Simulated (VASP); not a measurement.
# NaHf (Pm-3m) in VASP: further runs

One crystal, NaHf, is run at these levels: LDA; tasks: single point, relaxation of cell and atoms.

Program: VASP 6.6.1. These are calculated values, not measurements. Logs are shortened: lines on timing, memory, paths and dates and some standing lists are left out, and cuts for length are marked.

## (1) The undisturbed crystal

Symmetry: Pm-3m, No. 221, cubic system. Conventional cell: a = 3.509 Å, b = 3.509 Å, c = 3.509 Å, α = 90.00°, β = 90.00°, γ = 90.00°. Hf (site symmetry m-3m) is surrounded by 8 Na at 3.04 Å. Around Na (site symmetry m-3m) lie 8 Hf at 3.04 Å.

The cell was built by a generator and needn't be a form met in nature.

## (2) Single point, LDA (cell and atoms relaxed tightly for phonons)

File INCAR:

```
SYSTEM = NaHf
PREC = Accurate
ENCUT = 520
EDIFF = 1E-7
ISMEAR = 1
SIGMA = 0.15
LREAL = .False.
LASPH = .True.
NELM = 60
ALGO = Normal
ISIF = 2
LWAVE = .False.
LCHARG = .False.
NBANDS = 16
```

File KPOINTS:

```
regular mesh
0
Gamma
  10 10 10
  0 0 0
```

File POSCAR:

```
NaHf
1.0
    3.5089907194      0.0000000000      0.0000000000
    0.0000000000      3.5089907194      0.0000000000
    0.0000000000      0.0000000000      3.5089907194
Hf Na
1 1
Direct
    0.0000000000      0.0000000000      0.0000000000
    0.5000000000      0.5000000000      0.5000000000
```

Potentials or basis: VASP PAW LDA potentials, release 64 (Hf_pv, Na_pv).

Command:

```
cat potpaw_LDA.64/Hf_pv/POTCAR potpaw_LDA.64/Na_pv/POTCAR > POTCAR
mpirun -np 1 vasp_std > vasp.out
```

OUTCAR:

```text
SYSTEM = NaHf
   PREC = Accurate
   ENCUT = 520
   EDIFF = 1E-7
   ISMEAR = 1
   LREAL = .False.
   LASPH = .True.
   NELM = 60
   ISIF = 2

 ion  position               nearest neighbor table
   1  0.000  0.000  0.000-   2 3.04   2 3.04   2 3.04   2 3.04   2 3.04   2 3.04   2 3.04   2 3.04

   2  0.500  0.500  0.500-   1 3.04   1 3.04   1 3.04   1 3.04   1 3.04   1 3.04   1 3.04   1 3.04

  LATTYP: Found a simple cubic cell.
 ALAT       =     3.5089907194

  Lattice vectors:

 A1 = (   3.5089907194,   0.0000000000,   0.0000000000)
 A2 = (   0.0000000000,   3.5089907194,   0.0000000000)
 A3 = (   0.0000000000,   0.0000000000,   3.5089907194)

Analysis of symmetry for initial positions (statically):
=====================================================================
 Subroutine PRICEL returns:
 Original cell was already a primitive cell.

 Routine SETGRP: Setting up the symmetry group for a
 simple cubic supercell.

 Subroutine GETGRP returns: Found 48 space group operations
 (whereof 48 operations were pure point group operations)
 out of a pool of 48 trial point group operations.

The static configuration has the point symmetry O_h .

Analysis of symmetry for dynamics (positions and initial velocities):
=====================================================================
 Subroutine PRICEL returns:
 Original cell was already a primitive cell.

 Routine SETGRP: Setting up the symmetry group for a
 simple cubic supercell.

 Subroutine GETGRP returns: Found 48 space group operations
 (whereof 48 operations were pure point group operations)
 out of a pool of 48 trial point group operations.

The dynamic configuration has the point symmetry O_h .

 Subroutine INISYM returns: Found 48 space group operations
 (whereof 48 operations are pure point group operations),
 and found     1 'primitive' translations

----------------------------------------------------------------------------------------

                                     Primitive cell

  volume of cell :      43.2063

  direct lattice vectors                    reciprocal lattice vectors
     3.508990719  0.000000000  0.000000000     0.284982230  0.000000000  0.000000000
     0.000000000  3.508990719  0.000000000     0.000000000  0.284982230  0.000000000
     0.000000000  0.000000000  3.508990719     0.000000000  0.000000000  0.284982230

  length of vectors
     3.508990719  3.508990719  3.508990719     0.284982230  0.284982230  0.284982230

  position of ions in fractional coordinates (direct lattice)
     0.000000000  0.000000000  0.000000000
     0.500000000  0.500000000  0.500000000

  ion indices of the primitive-cell ions
   primitive index   ion index
                 1           1
                 2           2

----------------------------------------------------------------------------------------

 KPOINTS: regular mesh

Automatic generation of k-mesh.
 Grid dimensions read from file:
 generate k-points for:   10   10   10

 Generating k-lattice:

  Cartesian coordinates                     Fractional coordinates (reciprocal lattice)
     0.028498223  0.000000000  0.000000000     0.100000000  0.000000000  0.000000000
     0.000000000  0.028498223  0.000000000     0.000000000  0.100000000  0.000000000
     0.000000000  0.000000000  0.028498223     0.000000000  0.000000000  0.100000000

  Length of vectors
     0.028498223  0.028498223  0.028498223

  Shift w.r.t. Gamma in fractional coordinates (k-lattice)
     0.000000000  0.000000000  0.000000000

 Subroutine IBZKPT returns following result:
 ===========================================

 Found     56 irreducible k-points:

 Following reciprocal coordinates:
            Coordinates               Weight
  0.000000  0.000000  0.000000      1.000000
  0.100000  0.000000  0.000000      6.000000
  0.200000  0.000000  0.000000      6.000000
  0.300000  0.000000  0.000000      6.000000
  0.400000  0.000000  0.000000      6.000000
  0.500000  0.000000  0.000000      3.000000
[... 16 lines left out ...]
  0.200000  0.100000  0.100000     24.000000
  0.300000  0.100000  0.100000     24.000000
 [... further k-points ...]
   k-points           NKPTS =     56   k-points in BZ     NKDIM =     56   number of bands    NBANDS=     16
   number of dos      NEDOS =    301   number of ions     NIONS =      2
   total plane-waves  NPLWV =  21952
   dimension x,y,z NGX =    28 NGY =   28 NGZ =   28
   dimension x,y,z NGXF=    56 NGYF=   56 NGZF=   56
   ions per type =               1   1
   NGX,Y,Z   is equivalent  to a cutoff of  13.27, 13.27, 13.27 a.u.
   NGXF,Y,Z  is equivalent  to a cutoff of  26.53, 26.53, 26.53 a.u.
 SYSTEM =  NaHf
   PREC   = accura    normal or accurate (medium, high low for compatibility)
   ISTART =      0    job   : 0-new  1-cont  2-samecut
   ICHARG =      2    charge: 1-file 2-atom 10-const
   ISPIN  =      1    spin polarized calculation?
   LNONCOLLINEAR =      F non collinear calculations
   LSORBIT =      F    spin-orbit coupling
   LASPH  =      T    aspherical Exc in radial PAW
   ENCUT  =  520.0 eV  38.22 Ry    6.18 a.u.   6.52  6.52  6.52*2*pi/ulx,y,z
   NELM   =     60;   NELMIN=  2; NELMDL= -5     # of ELM steps
   EDIFF  = 0.1E-06   stopping-criterion for ELM
   LREAL  =      F    real-space projection
   EDIFFG = 0.1E-05   stopping-criterion for IOM
   NSW    =      0    number of steps for IOM
   IBRION =     -1    ionic relax: 0-MD 1-quasi-New 2-CG
   NFREE  =      0    steps in history (QN), initial steepest desc. (CG)
   ISIF   =      2    stress and relaxation
   ISYM   =      2    0-nonsym 1-usesym 2-fastsym
   POTIM  = 0.5000    time-step for ionic-motion
   TEBEG  =    0.0;   TEEND  =   0.0 temperature during run
   PSTRESS=    0.0 pullay stress
   NELECT =      17.0000    total number of electrons
   NUPDOWN=      -1.0000    fix difference up-down
   EMIN   =  10.00;   EMAX   =-10.00  energy-range for DOS
   EFERMI =   0.00;   METHOD = LEGACY
   ISMEAR =     1;   SIGMA  =   0.15  broadening in eV -4-tet -1-fermi 0-gaus
   EFERMI_NEDOS =   21; number of points for ismear=-14 and -15
   IALGO  =     38    algorithm
   IMIX   =      4    mixing-type and parameters
     AMIX     =   0.40;   BMIX     =  1.00
     AMIX_MAG =   1.60;   BMIX_MAG =  1.00
  volume/ion in A,a.u.               =      21.60       145.79
  Fermi-wavevector in a.u.,A,eV,Ry     =   1.199616  2.266946 19.579853  1.439079
  Thomas-Fermi vector in A             =   2.335474
   LORBIT       =      0    0 simple, 1 ext, 2 COOP (PROOUT), +10 PAW based schemes
   GGA     = CA    functional components
   LHFCALC =     F    Hartree Fock is set to
   AEXX    =    0.0000 exact exchange contribution
   IVDW    =     0    specifies the selected vdW correction
   LEPSILON=     F    determine dielectric tensor
   LRPA    =     F    only Hartree local field effects (RPA)
 non-spin polarized calculation
 Methfessel and Paxton  Order N= 1 SIGMA  =   0.15
  energy-cutoff  :      520.00
  volume of cell :       43.21
 maximum number of plane-waves:      1189
 NGX is ok and might be reduce to    28
   NGX = 13   NGY = 13   NGZ = 13

 number of electron      16.9999992 magnetization

 Free energy of the ion-electron system (eV)
  ---------------------------------------------------
  ext. energy  EPLUGINS =         0.00000000
  ---------------------------------------------------
  free energy    TOTEN  =        -9.95332554 eV

  energy without entropy =       -9.95408459  energy(sigma->0) =       -9.95357856

 E-fermi :   3.1968     XC(G=0): -10.2437

 val. band max:        3.1556631558   @ k =   0.3000   0.2000   0.2000
 cond. band min:       3.2081239547   @ k =   0.4000   0.2000   0.0000
 fundamental gap:      0.0524607988
 Fermi energy:         3.1967961821

 k-point     1 :       0.0000    0.0000    0.0000
  band No.  band energies     occupation
      1     -27.6707      2.00000
      2     -27.6707      2.00000
      3     -27.6707      2.00000
      4     -20.1004      2.00000
      5     -20.1004      2.00000
      6     -20.1004      2.00000
[... 8 lines left out ...]
     15      10.5917      0.00000
     16      14.8524      0.00000

 k-point     2 :       0.1000    0.0000    0.0000
  band No.  band energies     occupation
      1     -27.6854      2.00000
      2     -27.6693      2.00000
      3     -27.6693      2.00000
      4     -20.1060      2.00000
      5     -20.1005      2.00000
      6     -20.1005      2.00000
[... 8 lines left out ...]
     15      10.8821      0.00000
     16      14.1867      0.00000

 k-point     3 :       0.2000    0.0000    0.0000
  band No.  band energies     occupation
      1     -27.7236      2.00000
      2     -27.6657      2.00000
      3     -27.6657      2.00000
      4     -20.1206      2.00000
      5     -20.1009      2.00000
      6     -20.1009      2.00000
[... 8 lines left out ...]
     15      11.5407      0.00000
     16      12.9684      0.00000

 k-point     4 :       0.3000    0.0000    0.0000
  band No.  band energies     occupation
      1     -27.7703      2.00000
      2     -27.6611      2.00000
      3     -27.6611      2.00000
      4     -20.1386      2.00000
      5     -20.1014      2.00000
      6     -20.1014      2.00000
[... 8 lines left out ...]
     15      12.2383      0.00000
     16      12.2383      0.00000
[... 324 lines left out ...]
 k-point    22 :       0.1000    0.1000    0.1000
  band No.  band energies     occupation
      1     -27.6827      2.00000
      2     -27.6827      2.00000
      3     -27.6826      2.00000
      4     -20.1088      2.00000
      5     -20.1043      2.00000
      6     -20.1043      2.00000
[... 8 lines left out ...]
     15      10.5702      0.00000
     16      14.4558      0.00000

 k-point    23 :       0.2000    0.1000    0.1000
  band No.  band energies     occupation
      1     -27.7209      2.00000
      2     -27.6792      2.00000
      3     -27.6789      2.00000
      4     -20.1203      2.00000
      5     -20.1056      2.00000
      6     -20.1048      2.00000
[... 8 lines left out ...]
     15      11.2245      0.00000
     16      13.5961      0.00000

 k-point    24 :       0.3000    0.1000    0.1000
  band No.  band energies     occupation
      1     -27.7678      2.00000
      2     -27.6750      2.00000
      3     -27.6742      2.00000
      4     -20.1367      2.00000
      5     -20.1054      2.00000
      6     -20.1049      2.00000
[... 8 lines left out ...]
     15      11.7678      0.00000
     16      12.7516      0.00000

 [... further k-points ...]
[... 5 lines left out ...]
  --------------------------------------------------------------------------------------
  -------------------------------------------------------------------------------------
  Total        0.0151415      0.0151415      0.0151415     -0.0000000     -0.0000000      0.0000000
  in kB        0.5614771      0.5614771      0.5614771     -0.0000000     -0.0000000      0.0000000
  external PRESSURE =       0.5614771 kB  Pullay stress =       0.0000000 kB

 VOLUME and BASIS-vectors are now :
 -----------------------------------------------------------------------------
  energy-cutoff  :      520.00
  volume of cell :       43.21
      direct lattice vectors                 reciprocal lattice vectors
     3.508990719  0.000000000  0.000000000     0.284982230  0.000000000  0.000000000
     0.000000000  3.508990719  0.000000000     0.000000000  0.284982230  0.000000000
     0.000000000  0.000000000  3.508990719     0.000000000  0.000000000  0.284982230

 POSITION                                       TOTAL-FORCE (eV/Angst)
 -----------------------------------------------------------------------------------
      0.00000      0.00000      0.00000         0.000000      0.000000      0.000000
      1.75450      1.75450      1.75450         0.000000      0.000000      0.000000
 -----------------------------------------------------------------------------------
    total drift:                                0.000000      0.000000      0.000000

  FREE ENERGIE OF THE ION-ELECTRON SYSTEM (eV)
  ---------------------------------------------------
  free  energy   TOTEN  =        -9.9533255405 eV

  energy  without entropy=       -9.9540845877  energy(sigma->0) =       -9.95357856
```

Run time: 14 s. Hardware: 1 thread of Intel Xeon 6975P-C (Granite Rapids), shared host; peak memory 0.16 GiB.

What came out:

```yaml
Free_energy: -9.9533 eV
Pressure: 0.1 GPa
Band_gap_on_the_k_mesh: none (metal or under the smearing width)
```

Levels at points of the mesh, in eV from the Fermi level:
```csv
k point,band 7,band 8,band 9,band 10,band 11,band 12
"(0.00, 0.00, 0.00)",-5.85,-0.94,-0.94,3.16,3.16,3.16
"(0.50, 0.00, 0.00)",-3.43,-1.27,-0.27,1.52,1.52,3.40
"(0.50, 0.50, 0.00)",-1.79,-1.43,1.23,1.23,1.71,1.71
"(0.50, 0.50, 0.50)",-0.92,-0.92,-0.92,3.83,3.83,3.83
```

## (3) Relaxation of cell and atoms, LDA (cell and atoms relaxed tightly for phonons)

File INCAR:

```
PREC     = Accurate       # precision mode
ENCUT    = 600            # plane-wave cutoff, eV
EDIFF    = 1E-6           # SCF threshold, eV
ISMEAR   = 1              # smearing method
SIGMA    = 0.15           # smearing width, eV
LREAL    = False          # projectors in reciprocal space
LASPH    = True           # aspherical terms in the spheres
NELM     = 100            # most SCF steps
ALGO     = Fast           # electronic algorithm
ISIF     = 3              # what is computed and relaxed
LWAVE    = False          # write WAVECAR
LCHARG   = False          # write CHGCAR
GGA      = CA             # functional
IBRION   = 2              # ionic algorithm
NSW      = 80             # ionic steps
EDIFFG   = -0.001         # ionic threshold
```

File KPOINTS:

```
regular mesh
0
Gamma
  10 10 10
```

File POSCAR:

```
NaHf
1.0
    3.5097289920      0.0000000000      0.0000000000
    0.0000000000      3.5097289920      0.0000000000
    0.0000000000      0.0000000000      3.5097289920
Hf Na
1 1
Direct
    0.0000000000      0.0000000000      0.0000000000
    0.5000000000      0.5000000000      0.5000000000
```

Potentials or basis: VASP PAW LDA potentials, release 64 (Hf_pv, Na_pv).

Command:

```
cat potpaw_LDA.64/Hf_pv/POTCAR potpaw_LDA.64/Na_pv/POTCAR > POTCAR
mpirun -np 1 vasp_std > vasp.out
```

Wall time 33 s (1 thread of Intel Xeon 6975P-C (Granite Rapids), shared host); peak memory 0.16 GiB.

It converged, with:

```yaml
Free_energy: -9.9534 eV
Relaxed_volume: 21.62 Å³/atom
Relaxed_cell: a = 3.510 Å, b = 3.510 Å, c = 3.510 Å, α = 90.00°, β = 90.00°, γ = 90.00°
Space_group_after_relaxing_to_0.05_Å: Pm-3m (No. 221)
Energy_gained_by_relaxing: 0.0 meV/atom
Ionic_steps: 8
Pressure_after_relaxing: 0.0 GPa
Band_gap_on_the_k_mesh: none (metal or under the smearing width)
```

Final structure:
```
Hf Na
1.0
     3.50998    0.00000    0.00000
     0.00000    3.50998    0.00000
     0.00000    0.00000    3.50998
Hf Na
1 1
Direct
  0.00000 0.00000 0.00000
  0.50000 0.50000 0.50000
```

Levels at points of the mesh, in eV from the Fermi level:
```tsv
k point	band 5	band 6	band 7	band 8	band 9	band 10	band 11	band 12
(0.00, 0.00, 0.00)	-23.30	-23.30	-5.85	-0.94	-0.94	3.16	3.16	3.16
(0.50, 0.00, 0.00)	-23.30	-23.30	-3.43	-1.27	-0.27	1.52	1.52	3.40
(0.50, 0.50, 0.00)	-23.33	-23.29	-1.79	-1.43	1.22	1.22	1.71	1.71
(0.50, 0.50, 0.50)	-23.34	-23.34	-0.92	-0.92	-0.92	3.82	3.82	3.82
```

Spin-orbit coupling is left out, which matters for the levels of Hf.
